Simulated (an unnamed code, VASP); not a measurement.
# MoS2 (2H-MoS2 monolayer) in two plane-wave programs

Aim: how closely do two programs agree when they are given the same cell, functional and k mesh? Of the first pair: The structure shown is the start of the unnamed-code relaxation below; VASP solves that cell, so the two are compared at the walk's first step.

Calculated with the unnamed code; plane waves, with VASP 6.6.1 beside it; PBE with D3(BJ).

## 1. The starting structure

The cell holds 3 atoms: 2 S and 1 Mo. Cell: a = 3.180 Å, b = 3.180 Å, c = 30.325 Å, α = 90.0°, β = 90.0°, γ = 120.0°. Vacuum lies along c. The height across the vacuum is the one that the program set for its solve, not the one typed.

Coordinates:

```cif
data_structure
_symmetry_space_group_name_H-M 'P 1'
_symmetry_Int_Tables_number 1
_cell_length_a 3.1800
_cell_length_b 3.1800
_cell_length_c 30.3252
_cell_angle_alpha 90.000
_cell_angle_beta 90.000
_cell_angle_gamma 120.000
_cell_volume 265.58
loop_
_atom_site_label
_atom_site_type_symbol
_atom_site_fract_x
_atom_site_fract_y
_atom_site_fract_z
_atom_site_occupancy
S1 S 0.33333 0.66667 0.29678 1
S2 S 0.33333 0.66667 0.40437 1
Mo3 Mo 0.00000 0.00000 0.35058 1
```

## 2. The unnamed code: relaxation, PBE with D3(BJ)

The unnamed code runs on its default PAW (the set named soft_2) files.

The two programs are compared at the cell with which this relaxation starts, whose forces are those of its first step.

input.yaml

```yaml
crystal:
  lattice:
    - [3.18, 0.0, 0.0]
    - [-1.59, 2.753960784, 0.0]
    - [0.0, 0.0, 21.262597738]
  atoms:
    - { symbol: S, position: [0.3333333333, 0.6666666667, 0.4232784776] }
    - { symbol: Mo, position: [0.0, 0.0, 0.5] }
    - { symbol: S, position: [0.3333333333, 0.6666666667, 0.5767215224] }
  periodic: [true, true, false]
kpoints:
  mp_grid: { grid: [12, 12, 1] }
hamiltonian:
  xc: pbe
  dispersion: d3bj
scf:
  occupations: { method: fermi_dirac, width: 0.05 }
  convergence: { dr2_threshold: 1.0e-09 }
relax:
  f_tol: 0.004
  max_steps: 90
  cell: {}
output:
  write_potential: true
  write_density: true
  volumetric_format: npy
```

Command:

```
$ dft run input.yaml --threads 2 --pin off --max-ram 3072MiB --backend cpu --events-out ev --progress --plain --runs-dir out
```

Numbers of over 12 decimals in the logs are rounded to 6 here.

Log:

```text
Warning: crystal.periodic: the lattice vector that does not repeat stood 0.000° off the slab's normal, 21.263 Å along it as the deck builds it. The run solves the slab on a vector along the normal, 30.325 Å long, with every atom where it was (on the deck's vector they left 18.00 Å outside them, and the widest stretch free of ions among them is 1.63 Å). A fractional position that the run reports is one of the run's ce [...]
Warning: relax.cell: scf.convergence.dr2_threshold = 1e-9 eV is looser than the 1.70554844551e-10 eV advised for a relaxation that steers and ends on the stress (1e-10 eV for each atom of the cell: 3, times the square of relax.cell.stress_2d_tol = 0.05 N/m over 13.3 Å (the atoms' height at the walk's start and 5 Å past either face), 3.770e-2 GPa, over a crystal's default 0.05). What an SCF threshold leaves in a stress goes as its square root, and in the free energy as the threshold itself, and one threshold admits the most on a small cell: [figures from the program's tests cut] Set scf.convergence.dr2_threshold to 1.70554844551e-10 eV or tighter. [rest of the remark cut]
crystal.periodic: the lattice vector that does not repeat stood 0.000° off the slab's normal, 21.263 Å along it as the deck builds it. The run solves the slab on a vector along the normal, 30.325 Å long, with every atom where it was (on the deck's vector they left 18.00 Å outside them, and the widest stretch free of ions among them is 1.63 Å). A fractional position that the run reports is one of the run's cell, which [...]
Engine: dft, aarch64-unknown-linux-gnu
Pseudopotentials: kind: paw
Pseudopotential: S, paw, valence charge 6, recommended cutoff 420 eV (normal), S.paw
Pseudopotential: Mo, paw, valence charge 14, recommended cutoff 420 eV (normal), Mo.paw
Functional definition: PBE
  parameter kappa = 0.804
  parameter beta = 0.066725
  exchange = pbe_x(kappa = kappa, mu = beta*pi^2/3)
  correlation = pbe_c(beta = beta)
Crystal: 3 atoms, lattice volume = 265.576 Å³
Basis set: ecut = 420 eV, 5225 PW (Γ), exchange–correlation on 48×48×432 points (8 copies of the dense FFT grid, shifted against one another)
Bands: 17, of which v1, the nominal top of the filled ones, is band 13 counted from 1 (12 counted from 0)
Symmetry: 12 space group operations
Space group: P-6m2 (ITA 187), of the structure as read, at distance tolerance 6.4e-5 Å
k-points: 19 of 144 (time reversal used)
[...]
SCF iter   8: F=—  HF=-6763.763976 eV  |F-HF|=—  |Δ(HF+E_count)|=   4.29e-6  Δρ=2.50e-5  dr2=7.14e-6  ethr=8.45e-8  ⟨swp⟩=1.7  Hψ=393  notcnv=0
SCF iter   9: F=—  HF=-6763.763977 eV  |F-HF|=—  |Δ(HF+E_count)|=   1.36e-6  Δρ=2.12e-6  dr2=5.04e-8  ethr=2.75e-8  ⟨swp⟩=3.1  Hψ=586  notcnv=0
SCF iter  10: F=—  HF=-6763.763976 eV  |F-HF|=—  |Δ(HF+E_count)|=   5.09e-7  Δρ=1.08e-6  dr2=2.07e-9  ethr=1.94e-10  ⟨swp⟩=3.4  Hψ=752  notcnv=0
SCF iter  11: F=—  HF=-6763.763976 eV  |F-HF|=—  |Δ(HF+E_count)|=  2.76e-10  Δρ=1.00e-6  dr2=7.07e-9  ethr=3.85e-12  ⟨swp⟩=12.9  Hψ=2805  notcnv=0
SCF iter  12: F=-6763.763976 eV  HF=-6763.763976 eV  |F-HF|=1.36e-10  |Δ(HF+E_count)|=   1.00e-9  Δρ=2.48e-7  dr2=2.00e-10  ethr=3.85e-12  ⟨swp⟩=8.9  Hψ=2419  notcnv=0
SCF 3 converged in 12 iterations: F = -6763.763976 eV  dr2 = 2.00e-10
relax step   3: F+E_penalty+E_count = -6763.76397645 eV  Δ(F+E_penalty+E_count) = -4.068e-2 eV  max|allowed force component| = 7.428e-2 eV/Å  Δτ_max = 0.0544 Å  P = -0.209 N/m  Ω = 261.434 Å³  energy of the carried Pulay correction = +8.726e-5 eV  fix = [c, alpha, beta]  reactions: c -0.000 N/m  (12 SCF iters, accepted)
[...]
relax step   4: F+E_penalty+E_count = -6763.76428440 eV  Δ(F+E_penalty+E_count) = -3.079e-4 eV  max|allowed force component| = 4.141e-3 eV/Å  Δτ_max = 0.0033 Å  P = -0.011 N/m  Ω = 261.253 Å³  energy of the carried Pulay correction = +9.111e-5 eV  fix = [c, alpha, beta]  reactions: c -0.000 N/m  (7 SCF iters, accepted)
[...]
relax step   5: F+E_penalty+E_count = -6763.76428554 eV  Δ(F+E_penalty+E_count) = -1.142e-6 eV  max|allowed force component| = 2.259e-5 eV/Å  Δτ_max = 0.0002 Å  P = +0.000 N/m  Ω = 261.243 Å³  energy of the carried Pulay correction = +9.132e-5 eV  fix = [c, alpha, beta]  reactions: c +0.000 N/m  (5 SCF iters, accepted)
[...]
relax step   6: F+E_penalty+E_count = -6763.76418919 eV  Δ(F+E_penalty+E_count) = +9.635e-5 eV  max|allowed force component| = 5.860e-5 eV/Å  Δτ_max = 0.0000 Å  P = +0.001 N/m  Ω = 261.243 Å³  fix = [c, alpha, beta]  reactions: c +0.000 N/m  stress off target by 9.24e-4 N/m on what of the cell is left free  SCF on the basis re-selected at this cell (its energy is not comparable with the rows above)  (5 SCF iters)
basis re-selected at this cell: Δ(F+E_penalty+E_count) = +9.635e-5 eV, ΔP = +0.001 N/m vs the last step (what re-selecting the basis moved, of the pressure what is left beyond the Pulay correction that the steps carried, after the strain that the cell walked since its last selection, with what the two solves' SCF thresholds leave and, on support functions, any second-order correction that the steps lacked; it is no m [...]
SCF converged after 5 iterations
Free energy (F): -6763.764189 eV
Harris-Foulkes:  -6763.764189 eV  (|F-HF|=5.09e-11)
Internal energy: -6763.764189 eV  (E = F + TS)
E sigma→0 (E₀):  -6763.764189 eV
Fermi energy:    -5.027372 eV
--- Per-component energies (eV) ---
  E_band       = -575.831922
  E_kinetic    = 656.248010
  E_local      = -45455.523119  (includes V_loc(G=0)·N_el)
  E_nonlocal   = 199.139506
  E_hartree    = 22291.348062
  E_xc         = -378.541047
  E_vxc        = -405.026635  (∫ρ·V_xc dr)
  E_paw        = -4401.550970  (= ΣΔE_a)
  E_vpaw       = -153.366584  (= ΣTr[D̂ρ^β])
  E_aug_tail   = 0.000039  (compensation charges beyond the density's cutoff)
  E_ewald      = 20326.072609
  E_disp       = -0.957281  (pairwise vdW)
  E_smearing   = -0.000000  (= −TS)
  E_closure    = -0.000000  (closes the sum)
  Σ components = -6763.764189   (vs F -6763.764189, Δ=0.00e0)
--- Forces (eV/Å), atoms counted from 1 ---
  atom   1  S      0.00000000    -0.00000000    -0.00005860
  atom   2  Mo     0.00000000    -0.00000000    -0.00000000
  atom   3  S      0.00000000    -0.00000000     0.00005860
  max |Σ_I F_I| component: 2.22e-16 eV/Å
--- 2D stress c σ (N/m, compression-positive) ---
        0.000924       0.000000      -0.000000
        0.000000       0.000924      -0.000000
       -0.000000      -0.000000       0.000000
  P = ½ c Tr σ = 0.0009 N/m
--- Band table (eV; the first three rows and the last of 19) ---
  k-point 0: bands = [... 9 lower, -7.7731, -7.3686, -7.3686, -6.0020, -3.0807, -3.0807, -2.8444, -2.8444]
  k-point 1: bands = [... 9 lower, -8.2250, -7.5374, -7.0815, -6.0452, -3.2195, -3.1413, -2.9637, -2.8979]
  k-point 2: bands = [... 9 lower, -8.0736, -7.9340, -7.0101, -6.2590, -3.6121, -3.2788, -3.2391, -2.4821]
  k-point 18: bands = [... 9 lower, -9.4712, -8.8378, -8.1194, -5.9204, -4.1433, -2.8844, -2.3041, -0.9168]
  the weakly bound empty levels are not read free of the cell's end (no_gap_told)
--- Relaxed structure (5 steps of the walk, 5 accepted, 1 SCFs on fresh bases) ---
  F+E_penalty+E_count = -6763.76418919 eV   max|allowed force component| = 5.860e-5 eV/Å   (the final SCF, on the basis selected at the relaxed cell)
  cell:  # Å, volume = 261.2431 Å³
    - [3.153953, -1.44588266341021e-18, 0]
    - [-1.576977, 2.731404, 0]
    - [0, 0, 30.325195]
  atoms:
    - { symbol: S, position: [0.333333, 0.666667, 0.298888] }
    - { symbol: Mo, position: [-4.934324553817781e-17, -2.467162276908891e-17, 0.350576] }
    - { symbol: S, position: [0.333333, 0.666667, 0.402265] }
```

Wall time 53 s (2 threads of Arm Neoverse N1, shared host).

## 3. VASP: single point, PBE with D3(BJ), start cell, pair 1

The same cell, functional, mesh and smearing now go to VASP, with its own data sets.

Lines of VASP's logs that name or quote its potential files are left out.

INCAR

```
SYSTEM = MoS2
PREC = Accurate
ENCUT = 400
EDIFF = 1E-06
NELM = 120
ISMEAR = -1
SIGMA = 0.05
LREAL = .FALSE.
ALGO = Normal
GGA = PE
IVDW = 12
NBANDS = 19
LASPH = .TRUE.
LORBIT = 11
LWAVE = .FALSE.
LCHARG = .FALSE.
ISIF = 2
LDIPOL = .TRUE.
IDIPOL = 3
DIPOL = 0.5 0.5 0.351
LVHAR = .TRUE.
GGA_COMPAT = .FALSE.
EFERMI = MIDGAP
NELMDL = -8
```

POSCAR

```
MoS2
1.0
    3.1800000000      0.0000000000      0.0000000000
   -1.5900000000      2.7539610000      0.0000000000
    0.0000000000      0.0000000000     30.3251950000
S Mo
2 1
Direct
    0.3333333333      0.6666666667      0.2967829226
    0.3333333333      0.6666666667      0.4043699637
    0.0000000000      0.0000000000      0.3505764431
```

KPOINTS

```
Automatic mesh
0
Gamma
12 12 1
0 0 0
```

Potentials, in the order of the species: S and Mo_sv (PBE family, release 64).

Command:

```
$ mpirun -np 1 vasp_std
```

Log:

```text
[banner, memory and clock lines left out]
running    1 mpi-ranks, on    1 nodes
 distrk:  each k-point on    1 cores,    1 groups
 distr:  one band on    1 cores,    1 groups

 POSCAR found type information on POSCAR S Mo
 POSCAR found :  2 types and       3 ions
 LDA part: xc-table for (Slater+PW92), standard interpolation
 POSCAR, INCAR and KPOINTS ok, starting setup
 FFT: planning ... GRIDC
 FFT: planning ... GRID_SOFT
 FFT: planning ... GRID
 WAVECAR not read
 entering main loop
       N       E                     dE             d eps       ncg     rms          rms(c)
DAV:   1     0.134520236250E+03    0.13452E+03   -0.11638E+04  1026   0.832E+02
DAV:   2    -0.103317554973E+02   -0.14485E+03   -0.14157E+03   980   0.199E+02
DAV:   3    -0.231926034699E+02   -0.12861E+02   -0.12804E+02   986   0.541E+01
DAV:   4    -0.233527286619E+02   -0.16013E+00   -0.15948E+00   980   0.680E+00
DAV:   5    -0.233561765513E+02   -0.34479E-02   -0.34458E-02   950   0.969E-01
DAV:   6    -0.233563021856E+02   -0.12563E-03   -0.12563E-03   990   0.166E-01
DAV:   7    -0.233563079803E+02   -0.57947E-05   -0.57945E-05   981   0.316E-02
DAV:   8    -0.233563082261E+02   -0.24577E-06   -0.24577E-06   931   0.613E-03    0.213E+01
DAV:   9    -0.223377447719E+02    0.10186E+01   -0.14134E+01   773   0.217E+01    0.885E+00
DAV:  10    -0.220892664271E+02    0.24848E+00   -0.85252E+00   802   0.159E+01    0.574E+00
DAV:  11    -0.217745883048E+02    0.31468E+00   -0.17090E+00   782   0.753E+00    0.164E+00
DAV:  12    -0.217769855011E+02   -0.23972E-02   -0.57450E-02   891   0.147E+00    0.944E-01
DAV:  13    -0.217699201154E+02    0.70654E-02   -0.36413E-02   828   0.116E+00    0.182E-01
DAV:  14    -0.217694867115E+02    0.43340E-03   -0.11854E-03   886   0.227E-01    0.832E-02
[...]
DAV:  19    -0.217695011379E+02   -0.10518E-03   -0.11210E-05   893   0.122E-02    0.328E-03
DAV:  20    -0.217695516036E+02   -0.50466E-04   -0.16462E-06   758   0.590E-03    0.320E-03
DAV:  21    -0.217695850425E+02   -0.33439E-04   -0.20838E-06   734   0.487E-03    0.115E-03
DAV:  22    -0.217695969919E+02   -0.11949E-04   -0.30748E-07   675   0.201E-03    0.151E-03
DAV:  23    -0.217696066647E+02   -0.96729E-05   -0.36451E-07   613   0.180E-03    0.584E-04
DAV:  24    -0.217696088816E+02   -0.22169E-05   -0.34511E-08   568   0.806E-04    0.382E-04
DAV:  25    -0.217696113067E+02   -0.24251E-05   -0.72108E-08   583   0.685E-04    0.415E-04
DAV:  26    -0.217696119176E+02   -0.61084E-06   -0.54218E-09   502   0.322E-04
   1 F= -.22697744E+02 E0= -.22697744E+02  d E =-.606326E-08
```

[end of part 1 of 2]

[Lines on the potential files, build, host, timing and source positions are cut from VASP's logs without a mark.]

[Logs are printed without paths, hosts, clocks, repeated set-up lines and the standing remarks that a program may print on its own settings, such as how far it seeks lower states.]

[Hosts, paths, dates, database ids (printed as entryN), source tags and the programs' standing remarks are cut or masked in the printed files.]

[VASP runs that did not converge can be left out without a line of their own.]
